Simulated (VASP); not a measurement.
VASP runs on K (bcc) share one base input (PBE GGA, plane waves, VASP's PBE PAW potentials (set 64)) and change the settings named in each case.

### INCAR
```
# general
SYSTEM = K
PREC   = Accurate
ENCUT  = 400
LREAL  = .False.
LASPH  = .True.

# electronic loop
EDIFF  = 1E-6   # SCF stop (eV)
NELM   = 100
ALGO   = Normal

# smearing
ISMEAR = 1   # Methfessel-Paxton
SIGMA  = 0.1   # width (eV)

# functional
GGA    = PE   # PBE

# ions
ISIF   = 2

# output
LWAVE  = .False.
LCHARG = .False.
```

File POSCAR:
```
K
1.0
 -2.7128740000   2.6689830000   2.5609260000
  2.7128740000  -2.6689830000   2.5609260000
  2.7128740000   2.6689830000  -2.5609260000
K
1
Cartesian
  0.0000000000   0.0000000000   0.0000000000
```

**KPOINTS**
```
Automatic mesh
0
Gamma
9 9 9
0 0 0
```

POTCAR, in this order: K_sv (PBE.64 set). Program: vasp_std.

```
change                      E(σ→0) (eV/atom)  −TS (eV)
--------------------------  ----------------  --------
base run                             -1.0501    0.0002
ISMEAR = 2, SIGMA = 0.02             -1.0498   -0.0001
ISMEAR = 2, SIGMA = 0.2              -1.0501    0.0003
ISMEAR = 2, SIGMA = 0.3              -1.0502    0.0029
SIGMA = 0.02                         -1.0498   -0.0001
SIGMA = 0.2                          -1.0501    0.0015
ISMEAR = -5, SIGMA removed           -1.0466    0.0000
ISMEAR = -4, SIGMA removed           -0.9977    0.0000
```

Left out are runs that ran out of time, are held back, or changed the cell or the kind of run, fixed moments of cells without a moment, rows past the twelfth, gaps on odd meshes, pressures of charged cells and columns that move by less than the noise.

The compound is K in the bcc structure. The cell was not relaxed at this level, it is distorted from the ideal structure.
